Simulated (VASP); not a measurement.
Level of theory: PBE GGA, VASP's PBE PAW potentials (set 64) (plane waves; VASP).

The input files of a VASP run:

File KPOINTS:
```
Automatic mesh
0
Gamma
8 8 6
0 0 0
```

INCAR:
```
! general
SYSTEM = SiO2
PREC   = Accurate
ENCUT  = 400
LREAL  = .FALSE.
LASPH  = .TRUE.
ISYM   = 0

! electronic loop
EDIFF  = 1E-6
NELM   = 100
ALGO   = Normal

! smearing
ISMEAR = 0
SIGMA  = 0.01

! functional
GGA    = PE

! ions
ISIF   = 2

! output
LWAVE  = .FALSE.
LCHARG = .FALSE.
```

**POSCAR**
```
SiO2
1
    4.8541200000     0.0000000000     0.0000000000
   -2.4270600000     4.2037910000     0.0000000000
    0.0000000000     0.0000000000     5.3626480000
Si O
3 6
Direct
  0.0000000000   0.4688000000   0.3333330000
  0.5312000000   0.5312000000   0.0000000000
  0.4688000000   0.0000000000   0.6666670000
  0.1445400000   0.7314400000   0.5478200000
  0.2685600000   0.4131000000   0.2144870000
  0.5869000000   0.8554600000   0.8811530000
  0.7314400000   0.1445400000   0.4521800000
  0.4131000000   0.2685600000   0.7855130000
  0.8554600000   0.5869000000   0.1188470000
```

POTCAR, in this order: Si O (PBE.64 set). Program: vasp_std.

The run wrote:

**OSZICAR**
```
       N       E                     dE             d eps       ncg     rms          rms(c)
DAV:   1     0.271699393050E+03    0.27170E+03   -0.22779E+04 11504   0.125E+03
DAV:   2    -0.637931357129E+02   -0.33549E+03   -0.32695E+03 14921   0.318E+02
DAV:   3    -0.803321880373E+02   -0.16539E+02   -0.16498E+02 13328   0.807E+01
DAV:   4    -0.805298065574E+02   -0.19762E+00   -0.19735E+00 13443   0.953E+00
DAV:   5    -0.805335848130E+02   -0.37783E-02   -0.37770E-02 13163   0.128E+00    0.265E+01
DAV:   6    -0.709516645967E+02    0.95819E+01   -0.40263E+01 13013   0.355E+01    0.124E+01
DAV:   7    -0.709252878514E+02    0.26377E-01   -0.11573E+00 14197   0.562E+00    0.469E+00
DAV:   8    -0.709220064602E+02    0.32814E-02   -0.67708E-02 13208   0.198E+00    0.155E+00
DAV:   9    -0.709320800855E+02   -0.10074E-01   -0.24129E-02 13203   0.115E+00    0.330E-01
DAV:  10    -0.709336437516E+02   -0.15637E-02   -0.25740E-03 13233   0.311E-01    0.808E-02
DAV:  11    -0.709336558667E+02   -0.12115E-04   -0.57540E-04 13328   0.149E-01    0.165E-02
DAV:  12    -0.709336648881E+02   -0.90214E-05   -0.19661E-05 13268   0.286E-02    0.769E-03
DAV:  13    -0.709336681334E+02   -0.32453E-05   -0.45913E-06 11715   0.133E-02    0.442E-03
DAV:  14    -0.709336684566E+02   -0.32319E-06   -0.87597E-07  8574   0.595E-03
   1 F= -.70933668E+02 E0= -.70933668E+02  d E =-.332026E-31
```

OUTCAR:
```
------------------------ aborting loop because EDIFF is reached ----------------------------------------
  FORCE on cell =-STRESS in cart. coord.  units (eV):
  Direction    XX          YY          ZZ          XY          YZ          ZX
  --------------------------------------------------------------------------------------
  Total        6.2043009      6.2039298      6.2293370     -0.0003045     -0.0000622      0.0001453
  in kB       90.8390370     90.8336036     91.2055974     -0.0044576     -0.0009113      0.0021270
  external PRESSURE =      90.9594127 kB  Pullay stress =       0.0000000 kB
  volume of cell :      109.43
      direct lattice vectors                 reciprocal lattice vectors
     4.854120000  0.000000000  0.000000000     0.206010564  0.118940261  0.000000000
    -2.427060000  4.203791000  0.000000000     0.000000000  0.237880523  0.000000000
     0.000000000  0.000000000  5.362648000     0.000000000  0.000000000  0.186475040
 POSITION                                       TOTAL-FORCE (eV/Angst)
 -----------------------------------------------------------------------------------
     -1.13781      1.97074      1.78755        -0.006887      0.011905      0.000158
      1.28925      2.23305      0.00000        -0.006895     -0.011939      0.000000
      2.27561      0.00000      3.57510         0.013751     -0.000012     -0.000160
     -1.07363      3.07482      2.93777        -0.642840     -0.026753      0.365007
      0.30100      1.73659      1.15022         0.344675     -0.543330      0.364931
      0.77263      3.59618      4.72531         0.298318      0.570037      0.365110
      3.19969      0.60762      2.42488         0.298250     -0.570093     -0.365010
      1.35343      1.12897      4.21243        -0.642878      0.026838     -0.364930
      2.72806      2.46720      0.63733         0.344507      0.543349     -0.365107
 -----------------------------------------------------------------------------------
    total drift:                                0.000006     -0.000016      0.000006
  FREE ENERGIE OF THE ION-ELECTRON SYSTEM (eV)
  ---------------------------------------------------
  free  energy   TOTEN  =       -70.9336684566 eV

  energy  without entropy=      -70.9336684566  energy(sigma->0) =      -70.93366846
```
(Selected blocks of OUTCAR.)

OUTCAR:
```
 val. band max:        1.3359111678   @ k =  -0.2500  -0.3750   0.0000

 cond. band min:       7.5662054570   @ k =   0.0000   0.0000   0.0000


 Fermi energy:         1.4153746279

 k-point     1 :       0.0000    0.0000    0.0000
  band No.  band energies     occupation
      1     -18.2742      2.00000
      2     -16.6857      2.00000
      3     -16.6857      2.00000
      4     -16.0005      2.00000
      5     -15.9698      2.00000
      6     -15.9698      2.00000
      7      -6.9680      2.00000
      8      -6.9680      2.00000
      9      -4.1779      2.00000
     10      -4.1395      2.00000
     11      -3.9632      2.00000
     12      -3.9632      2.00000
     13      -1.7187      2.00000
     14      -1.7186      2.00000
     15      -1.4568      2.00000
     16      -1.1824      2.00000
     17      -0.1969      2.00000
     18      -0.1969      2.00000
     19      -0.1692      2.00000
     20       0.2976      2.00000
     21       0.2976      2.00000
     22       0.6505      2.00000
     23       1.0129      2.00000
     24       1.0129      2.00000
     25       7.5662      0.00000
     26      10.8468      0.00000
     27      10.8468      0.00000
     28      11.3230      0.00000
     29      11.3231      0.00000

 k-point     2 :       0.1250    0.0000    0.0000
  band No.  band energies     occupation
      1     -18.2254      2.00000
      2     -16.7373      2.00000
      3     -16.6773      2.00000
      4     -16.0206      2.00000
      5     -15.9812      2.00000
      6     -15.9699      2.00000
      7      -6.9912      2.00000
      8      -6.8613      2.00000
      9      -4.1979      2.00000
     10      -4.1376      2.00000
     11      -4.0343      2.00000
     12      -3.8688      2.00000
     13      -1.8036      2.00000
     14      -1.6814      2.00000
     15      -1.4372      2.00000
     16      -1.0681      2.00000
     17      -0.3593      2.00000
     18      -0.2108      2.00000
     19      -0.1809      2.00000
...
```

At this cut-off the stress carries a Pulay error, which pulls relaxed volumes low.

The structure is α-quartz, from a computed database's entry, with the cell scaled on purpose and not relaxed. It is compressed, hence the large positive pressure and the sizeable forces on the oxygen atoms; they don't describe quartz at equilibrium. The run is one of a series of settings (ISYM = 0 against the base run), some of them coarse on purpose.
